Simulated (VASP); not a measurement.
Calculation: PBEsol GGA, VASP's PBE PAW potentials (set 64) (plane waves; VASP).

The input files of a VASP run:

**KPOINTS**
```
k-points along high-symmetry lines
12
Line-mode
Reciprocal
  0.000000   0.000000   0.000000 ! GAMMA
  0.000000   0.000000  -0.500000 ! T

  0.000000   0.000000  -0.500000 ! T
 -0.328125   0.328125  -0.500000 ! H_2

 -0.343750   0.328125  -0.187500 ! H_0
  0.000000   0.500000   0.500000 ! L

  0.000000   0.500000   0.500000 ! L
  0.000000   0.000000   0.000000 ! GAMMA

  0.000000   0.000000   0.000000 ! GAMMA
 -0.335938   0.335938   0.000000 ! S_0

 -0.335937   0.328125  -0.343750 ! S_2
 -0.500000   0.000000  -1.000000 ! F

 -0.500000   0.000000  -1.000000 ! F
  0.000000   0.000000   0.000000 ! GAMMA
```

**POSCAR**
```
BeZn3Te4
1
   -0.0000000000     2.9787826611     2.9787826611
    2.9787826611    -0.0000000000     2.9787826611
   11.9211251364    11.9211251364    -0.0059944921
Zn Te Be
3 4 1
Direct
  0.0102982297   0.0102982297   0.9922763278
  0.0004459354   0.0004459354   0.2496655484
  0.9915057817   0.9915057817   0.5063706637
  0.2537656947   0.2537656947   0.0596757289
  0.2445604346   0.2445604346   0.3165796741
  0.2350694503   0.2350694503   0.5736979123
  0.2645140391   0.2645140391   0.8016144707
  0.9998404345   0.9998404345   0.7501196741
```

INCAR:
```
! general
SYSTEM  = BeZn3Te4
PREC    = Accurate
ENCUT   = 400
LREAL   = F   ! projection in real space or not
LASPH   = T   ! aspherical one-centre terms
ICHARG  = 11   ! fixed density

! electronic loop
EDIFF   = 1E-7
NELM    = 100   ! most electronic steps
ALGO    = Normal   ! blocked Davidson
LMAXMIX = 4   ! l cut-off of mixed one-centre charges

! smearing
ISMEAR  = 0   ! Gaussian
SIGMA   = 0.05   ! width (eV)

! functional
GGA     = PS   ! PBEsol

! output
LWAVE   = F
LCHARG  = F
LORBIT  = 11   ! lm-projected
```

POTCAR, in this order: Zn Te Be (PBE.64 set). Program: vasp_std. Read from the step before: CHGCAR.

What VASP printed:

**OUTCAR**
```
 ion  position               nearest neighbor table
   1  0.010  0.010  0.992-   4 2.60   4 2.60   4 2.60   7 2.63
   2  0.000  0.000  0.250-   5 2.60   5 2.60   5 2.60   4 2.62
   3  0.992  0.992  0.506-   6 2.60   6 2.60   6 2.60   5 2.61
   4  0.254  0.254  0.060-   1 2.60   1 2.60   1 2.60   2 2.62
   5  0.245  0.245  0.317-   2 2.60   2 2.60   2 2.60   3 2.61
   6  0.235  0.235  0.574-   8 2.43   3 2.60   3 2.60   3 2.60
   7  0.265  0.265  0.802-   8 2.53   8 2.53   8 2.53   1 2.63
   8  1.000  1.000  0.750-   6 2.43   7 2.53   7 2.53   7 2.53
  LATTYP: Found a trigonal (rhomboedric) cell.
 ALAT       =    13.9819534955
 COS(alpha) =     0.9546119079
 Subroutine PRICEL returns:
 Original cell was already a primitive cell.
 Subroutine GETGRP returns: Found  6 space group operations
The static configuration has the point symmetry C_3v.
The dynamic configuration has the point symmetry C_3v.
 Subroutine INISYM returns: Found  6 space group operations
   k-points           NKPTS =     84   k-points in BZ     NKDIM =     84   number of bands    NBANDS=     37
   number of dos      NEDOS =    301   number of ions     NIONS =      8
   total plane-waves  NPLWV =  87808
   dimension x,y,z NGX =    28 NGY =   28 NGZ =  112
   dimension x,y,z NGXF=    56 NGYF=   56 NGZF=  224
   ions per type =               3   4   1
   PREC   = accura    normal or accurate (medium, high low for compatibility)
   ISTART =      0    job   : 0-new  1-cont  2-samecut
   ICHARG =     11    charge: 1-file 2-atom 10-const
   ISPIN  =      1    spin polarized calculation?
   LNONCOLLINEAR =      F non collinear calculations
   LSORBIT =      F    spin-orbit coupling
   INIWAV =      1    electr: 0-lowe 1-rand  2-diag
   ENCUT  =  400.0 eV  29.40 Ry    5.42 a.u.   6.87  6.87 27.49*2*pi/ulx,y,z
   NELM   =    100;   NELMIN=  2; NELMDL= -5     # of ELM steps
   EDIFF  = 0.1E-06   stopping-criterion for ELM
   LREAL  =      F    real-space projection
   NLSPLINE    = F    spline interpolate recip. space projectors
   LMAXMIX     =    4 max onsite mixed and CHGCAR
   VOSKOWN=      0    Vosko Wilk Nusair interpolation
   EDIFFG = 0.1E-05   stopping-criterion for IOM
   NSW    =      0    number of steps for IOM
   NBLOCK =      1;   KBLOCK =      1    inner block; outer block
   IBRION =     -1    ionic relax: 0-MD 1-quasi-New 2-CG
   NFREE  =      0    steps in history (QN), initial steepest desc. (CG)
   ISIF   =      2    stress and relaxation
   ISYM   =      2    0-nonsym 1-usesym 2-fastsym
   TEIN   =    0.0    initial temperature
   TEBEG  =    0.0;   TEEND  =   0.0 temperature during run
   SMASS  =  -3.00    Nose mass-parameter (am)
   PSTRESS=    0.0 pullay stress
   NELECT =      62.0000    total number of electrons
   EFERMI =   0.00;   METHOD = LEGACY
   ISMEAR =     0;   SIGMA  =   0.05  broadening in eV -4-tet -1-fermi 0-gaus
   IALGO  =     38    algorithm
   LDIAG  =      T    sub-space diagonalisation (order eigenvalues)
   IMIX   =      4    mixing-type and parameters
     AMIX     =   0.40;   BMIX     =  1.00
     AMIX_MAG =   1.60;   BMIX_MAG =  1.00
     AMIN     =   0.10
   GGA     = PS    functional components
   VOSKOWN =     0    Vosko Wilk Nusair interpolation
   LHFCALC =     F    Hartree Fock is set to
   LHFONE  =     F    Hartree Fock one center treatment
   AEXX    =    0.0000 exact exchange contribution
   IVDW    =     0    specifies the selected vdW correction
   LEPSILON=     F    determine dielectric tensor
   LRPA    =     F    only Hartree local field effects (RPA)
  energy-cutoff  :      400.00
  volume of cell :      211.61
      direct lattice vectors                 reciprocal lattice vectors
     0.000000000  2.978782661  2.978782661    -0.167811612  0.167895995  0.167811612
     2.978782661  0.000000000  2.978782661     0.167895995 -0.167811612  0.167811612
    11.921125136 11.921125136 -0.005994492     0.041931807  0.041931807 -0.041931807
 k-point     1 :   0.0000 0.0000 0.0000  plane waves:    3795
 k-point     2 :   0.0000 0.0000-0.0455  plane waves:    3795
 k-point     3 :   0.0000 0.0000-0.0909  plane waves:    3816
...
```

### OSZICAR
```
       N       E                     dE             d eps       ncg     rms          rms(c)
DAV:   1     0.361425893907E+03    0.36143E+03   -0.23309E+04  6216   0.141E+03
DAV:   2     0.158298339094E+02   -0.34560E+03   -0.33425E+03  6590   0.326E+02
DAV:   3    -0.194373971257E+02   -0.35267E+02   -0.34104E+02  7195   0.105E+02
DAV:   4    -0.205775924701E+02   -0.11402E+01   -0.11328E+01  7474   0.175E+01
DAV:   5    -0.206059450723E+02   -0.28353E-01   -0.28340E-01  8102   0.256E+00
DAV:   6    -0.206063256943E+02   -0.38062E-03   -0.38059E-03  7481   0.310E-01
DAV:   7    -0.206063383637E+02   -0.12669E-04   -0.12669E-04  8315   0.529E-02
DAV:   8    -0.206063388465E+02   -0.48286E-06   -0.48287E-06  7099   0.933E-03
DAV:   9    -0.206063388719E+02   -0.25352E-07   -0.25386E-07  6257   0.206E-03
   1 F= -.20606339E+02 E0= -.20606339E+02  d E =-.444680E-13
```

### OUTCAR
```
 val. band max:        3.7285282873   @ k =   0.0000   0.0000   0.0000

 cond. band min:       5.3301814898   @ k =   0.0000   0.0000   0.0000



 k-point     1 :       0.0000    0.0000    0.0000
  band No.  band energies     occupation
      1      -8.3995      2.00000
      2      -8.0018      2.00000
      3      -7.8949      2.00000
      4      -7.3421      2.00000
      5      -3.3403      2.00000
      6      -3.3403      2.00000
      7      -3.3393      2.00000
      8      -3.3062      2.00000
      9      -3.3062      2.00000
     10      -3.2769      2.00000
     11      -3.2643      2.00000
     12      -3.2643      2.00000
     13      -3.1146      2.00000
     14      -3.1146      2.00000
     15      -3.0855      2.00000
     16      -3.0855      2.00000
     17      -3.0516      2.00000
     18      -3.0516      2.00000
     19      -3.0186      2.00000
     20      -1.7734      2.00000
     21       0.2813      2.00000
     22       0.5184      2.00000
     23       2.4118      2.00000
     24       2.4118      2.00000
     25       3.0804      2.00000
     26       3.0804      2.00000
     27       3.2534      2.00000
     28       3.2534      2.00000
     29       3.6063      2.00000
     30       3.7285      2.00000
     31       3.7285      2.00000
     32       5.3302      0.00000
     33       5.7319      0.00000
     34       6.0098      0.00000
     35       6.1621      0.00000
     36       7.4098      0.00000
     37       7.4103      0.00000

 k-point     2 :       0.0000    0.0000   -0.0455
  band No.  band energies     occupation
      1      -8.3986      2.00000
      2      -8.0113      2.00000
      3      -7.8849      2.00000
      4      -7.3436      2.00000
      5      -3.3403      2.00000
      6      -3.3403      2.00000
      7      -3.3394      2.00000
      8      -3.3062      2.00000
      9      -3.3062      2.00000
     10      -3.2761      2.00000
     11      -3.2643      2.00000
     12      -3.2643      2.00000
...
```

The density is held fixed in this step, so its total energy and stress have no physical meaning. Unless said otherwise, spin-orbit coupling is left out, though it shifts the bands of the heavy elements here.

The structure was generated: BeZn3Te4 was put into an ordered model structure (R3m), which need not be its known phase. It was relaxed first.
